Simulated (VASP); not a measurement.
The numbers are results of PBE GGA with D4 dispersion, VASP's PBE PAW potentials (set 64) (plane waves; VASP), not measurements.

VASP ran on this input.

### INCAR
```
IVDW = 13
ISMEAR = -5   # tetrahedra, Bloechl
GGA = PE
NELM = 100   # most electronic steps
LREAL = .False.
LORBIT = 11
PREC = Accurate
LASPH = .True.
SYSTEM = TlCl
ENCUT = 520   # plane-wave cut-off (eV)
NEDOS = 601   # DOS grid
ALGO = Normal
EDIFF = 1E-7   # SCF stop (eV)
LMAXMIX = 4
ISIF = 2
LWAVE = .False.
LCHARG = .True.
```

### KPOINTS
```
kpoints
0
G
 8 8 8
```

### POSCAR
```
TlCl
1.0
  3.8475271273   0.0000000000   0.0000000000
  0.0000000000   3.8475271273   0.0000000000
  0.0000000000   0.0000000000   3.8475271273
Tl Cl
1 1
Cart
  0.0000000000   0.0000000000   0.0000000000
  1.9237635636   1.9237635636   1.9237635636
```

POTCAR, in this order: Tl_d Cl (PBE.64 set). Program: vasp_std.

Output of the run:

File OSZICAR:
```
       N       E                     dE             d eps       ncg     rms          rms(c)
DAV:   1     0.101862184799E+03    0.10186E+03   -0.10252E+04  1044   0.127E+03
DAV:   2    -0.224998922008E+01   -0.10411E+03   -0.10146E+03  1232   0.256E+02
DAV:   3    -0.639519244932E+01   -0.41452E+01   -0.41398E+01  1082   0.473E+01
DAV:   4    -0.642573443565E+01   -0.30542E-01   -0.30540E-01  1226   0.483E+00
DAV:   5    -0.642614741850E+01   -0.41298E-03   -0.41298E-03  1154   0.543E-01    0.320E+00
DAV:   6    -0.603726671992E+01    0.38888E+00   -0.77525E-01  1106   0.519E+00    0.209E+00
DAV:   7    -0.600973247719E+01    0.27534E-01   -0.15784E-01  1024   0.207E+00    0.127E+00
DAV:   8    -0.600895286638E+01    0.77961E-03   -0.22587E-02  1070   0.117E+00    0.212E-01
DAV:   9    -0.600848566123E+01    0.46721E-03   -0.22844E-03  1186   0.279E-01    0.103E-01
DAV:  10    -0.600869323435E+01   -0.20757E-03   -0.55011E-04  1034   0.138E-01    0.330E-02
DAV:  11    -0.600868740982E+01    0.58245E-05   -0.28177E-05  1172   0.417E-02    0.988E-03
DAV:  12    -0.600868767031E+01   -0.26049E-06   -0.35115E-06  1062   0.146E-02    0.282E-03
DAV:  13    -0.600868787576E+01   -0.20545E-06   -0.47806E-07  1046   0.435E-03    0.171E-03
DAV:  14    -0.600868777042E+01    0.10534E-06   -0.75358E-08   646   0.197E-03    0.181E-04
DAV:  15    -0.600868777017E+01    0.24352E-09   -0.98289E-09   538   0.698E-04
   1 F= -.66488590E+01 E0= -.66488590E+01  d E =0.000000E+00
```

### OUTCAR
```
------------------------ aborting loop because EDIFF is reached ----------------------------------------
  Edisp (eV):   -0.64017
  FORCE on cell =-STRESS in cart. coord.  units (eV):
  Direction    XX          YY          ZZ          XY          YZ          ZX
  --------------------------------------------------------------------------------------
  Total       0.01386     0.01386     0.01386    -0.00000     0.00000     0.00000
  in kB       0.38993     0.38993     0.38993    -0.00000     0.00000     0.00000
  external pressure =        0.39 kB  Pullay stress =        0.00 kB
  volume of cell :       56.96
      direct lattice vectors                 reciprocal lattice vectors
     3.847527127  0.000000000  0.000000000     0.259907199  0.000000000  0.000000000
     0.000000000  3.847527127  0.000000000     0.000000000  0.259907199  0.000000000
     0.000000000  0.000000000  3.847527127     0.000000000  0.000000000  0.259907199
  FREE ENERGIE OF THE ION-ELECTRON SYSTEM (eV)
  ---------------------------------------------------
  free  energy   TOTEN  =        -6.6488590279 eV

  energy  without entropy=       -6.6488590279  energy(sigma->0) =       -6.64885903

 total charge

# of ion       s       p       d       tot
------------------------------------------
    1        1.316   0.117   9.669  11.102
    2        1.603   3.500   0.000   5.103
--------------------------------------------------
tot          2.918   3.617   9.669  16.204
```
(Selected blocks of OUTCAR.)

The compound is TlCl in the CsCl type structure. It was relaxed first.
